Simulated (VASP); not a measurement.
OSZICAR of a VASP run on Cu₃Au (L1_2):

File OSZICAR:
```
       N       E                     dE             d eps       ncg     rms          rms(c)
DAV:   1     0.361422121637E+03    0.36142E+03   -0.20787E+04  1868   0.271E+03
DAV:   2     0.196595452671E+02   -0.34176E+03   -0.33299E+03  1826   0.447E+02
DAV:   3    -0.158241652027E+02   -0.35484E+02   -0.34186E+02  2366   0.180E+02
DAV:   4    -0.171376283676E+02   -0.13135E+01   -0.13019E+01  2494   0.391E+01
DAV:   5    -0.171572819734E+02   -0.19654E-01   -0.19622E-01  2592   0.369E+00    0.148E+01
DAV:   6    -0.158100436656E+02    0.13472E+01   -0.27698E+01  2108   0.118E+02    0.762E+00
DAV:   7    -0.145957593812E+02    0.12143E+01   -0.71389E+00  2230   0.880E+01    0.449E+00
DAV:   8    -0.146017274671E+02   -0.59681E-02   -0.48935E-01  2366   0.761E+00    0.311E+00
DAV:   9    -0.146113616662E+02   -0.96342E-02   -0.34515E-01  2802   0.142E+01    0.209E+00
DAV:  10    -0.145750063105E+02    0.36355E-01   -0.17730E-01  2966   0.117E+01    0.180E-01
DAV:  11    -0.145760936268E+02   -0.10873E-02   -0.16814E-02  2646   0.155E+00    0.238E-01
DAV:  12    -0.145759229777E+02    0.17065E-03   -0.34892E-04  2822   0.248E-01    0.992E-02
DAV:  13    -0.145758653741E+02    0.57604E-04   -0.23222E-04  2642   0.156E-01    0.244E-02
DAV:  14    -0.145758647570E+02    0.61714E-06   -0.18076E-05  2204   0.439E-02    0.133E-02
DAV:  15    -0.145758647377E+02    0.19325E-07   -0.77348E-07  2256   0.136E-02
   1 F= -.16765149E+02 E0= -.16765076E+02  d E =-.218792E-03
```

Problem. Which electronic solver shows in the log?

Solution. It is blocked Davidson (ALGO = Normal, or the opening steps of other solvers). The INCAR had ALGO = Normal.

Problem. Can the final energy be trusted as converged?

Solution. The calculation finished and met its thresholds. It stopped with EDIFF = 1E-7, NELM = 100 (PBE GGA with D4 dispersion, plane waves, VASP's PBE PAW potentials (set 64)).

The compound is Cu3Au in the L1_2 structure. This cell is one point of a volume scan, at 1.06 of the reference volume.
